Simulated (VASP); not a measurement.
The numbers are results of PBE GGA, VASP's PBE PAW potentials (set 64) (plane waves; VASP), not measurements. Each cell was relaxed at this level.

Problem. Which of these has an unstable (imaginary) mode at Γ?
A) SrTe, Fm-3m (225)
B) PbS, Fm-3m (225)
C) PbO2, P4_2/mnm (136)
D) CaSe, Fm-3m (225)

Solution. C, PbO2, P4_2/mnm (136). Its optical Γ-point modes are 60i, 84, 129 (×2), 164 (×2), 250, 351 (×2), 355, 438, 453 (×2), 481, 583 cm⁻¹. Real β-PbO2 does have this rutile structure at ambient conditions, so the imaginary mode is a result of this calculation, not evidence that the crystal is unstable. PBE leaves it almost no gap (0.03 eV), and only one k-mesh (5×5×7) was used, so the soft mode may depend on the mesh.
